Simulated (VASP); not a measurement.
Given:

```
CELL_PARAMETERS angstrom
      0.00000     1.78834     1.78834
      1.78834     0.00000     1.78834
      1.78834     1.78834     0.00000
ATOMIC_POSITIONS crystal
  Cu 0.00000 0.00000 0.00000
```

Method: r2SCAN meta-GGA, VASP's PBE PAW potentials (set 64) (plane waves; VASP 6.6.1). Settings: 480 eV cut-off, 16×16×16 Γ-centred mesh, first-order Methfessel-Paxton smearing of 0.10 eV, potentials Cu.

Stress in GPa, positive for a compressed cell; the cube axes lie along x, y and z, and the ions stay on their sites.

```tsv
strain	σxx	σyy	σzz
none	0.46	0.46	0.46
εyy = +1.5 %, εzz = +1.5 %	-3.99	-4.16	-4.16
εzz = -2.0 %	3.86	3.86	4.47
εxx = +2.0 %	-3.26	-2.27	-2.27
εyy = -1.0 %	2.13	2.39	2.13
```

**Question.** Fit C11 and C12 to these rows, and predict the stress for εxx = +4.0 %, εyy = +4.0 %, εzz = +4.0 %.

**Answer.** Least squares on Δσ_i = −C11 ε_i − C12 (ε_j + ε_k) over all components shown gives C11 = 182 GPa and C12 = 149 GPa, and so σxx, σyy, σzz = -18.72, -18.72, -18.72 GPa. The run gave -13.89, -13.89, -13.89 GPa; the difference holds the non-linear terms and numerical noise.

Left out are shears, moved atoms, failed runs and, from the fit, strains over 2.5 %.

The compound is Cu in the fcc structure.
